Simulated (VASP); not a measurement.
Method: r2SCAN meta-GGA, VASP's PBE PAW potentials (set 64) (plane waves; VASP 6.6.1).

VASP ran on this input.

File POSCAR:
```
AlSb
1
    0.0000000000     3.0914156126     3.0914156126
    3.0914156126     0.0000000000     3.0914156126
    3.0914156126     3.0914156126     0.0000000000
Al Sb
1 1
Direct
  0.0000000000   0.0000000000   0.0000000000
  0.2500000000   0.2500000000   0.2500000000
```

### INCAR
```
ALGO=Normal
EDIFF=1E-7
ENCUT=400
ISIF=2
ISMEAR=-5
LASPH=.True.
LCHARG=.False.
LMAXMIX=4
LMIXTAU=.True.
LORBIT=11
LREAL=.False.
LWAVE=.False.
METAGGA=R2SCAN
NEDOS=601
NELM=100
PREC=Accurate
SYSTEM=AlSb
```

### KPOINTS_OPT
```
k-points along high-symmetry lines
10
Line-mode
Reciprocal
  0.000000   0.000000   0.000000 ! GAMMA
 -0.500000  -0.500000   0.000000 ! X

 -0.500000  -0.500000   0.000000 ! X
 -0.375000  -0.375000   0.250000 ! U

 -0.375000  -0.000000   0.375000 ! K
  0.000000   0.000000   0.000000 ! GAMMA

  0.000000   0.000000   0.000000 ! GAMMA
 -0.000000  -0.000000   0.500000 ! L

 -0.000000  -0.000000   0.500000 ! L
 -0.500000  -0.250000   0.250000 ! W

 -0.500000  -0.250000   0.250000 ! W
 -0.500000  -0.500000   0.000000 ! X
```

File KPOINTS:
```
Automatic mesh
0
Gamma
8 8 8
0 0 0
```

POTCAR, in this order: Al Sb (PBE.64 set). Program: vasp_std.

Unless said otherwise, spin-orbit coupling is left out, though it shifts the bands of the heavy elements here.

What does the run give for the energy per atom (σ→0), band gap (over mesh and band path)?

```yaml
energy per atom (σ→0): -16.473 eV/atom
band gap (over mesh and band path): 1.49 eV
```

OSZICAR:
```
...
DAV:  15    -0.329456836062E+02   -0.92836E-06   -0.33224E-07   648   0.602E-03    0.345E-03
DAV:  16    -0.329456834829E+02    0.12325E-06   -0.29393E-08   296   0.153E-03    0.395E-03
DAV:  17    -0.329456851470E+02   -0.16641E-05   -0.30491E-07   464   0.520E-03    0.140E-03
DAV:  18    -0.329456851067E+02    0.40322E-07   -0.34151E-08   272   0.199E-03
   1 F= -.32945685E+02 E0= -.32945685E+02  d E =0.000000E+00
       N       E                     dE             ncg
       N       E                     dE             ncg
       N       E                     dE             ncg
```

The compound is AlSb in the zinc blende structure. It was relaxed first.
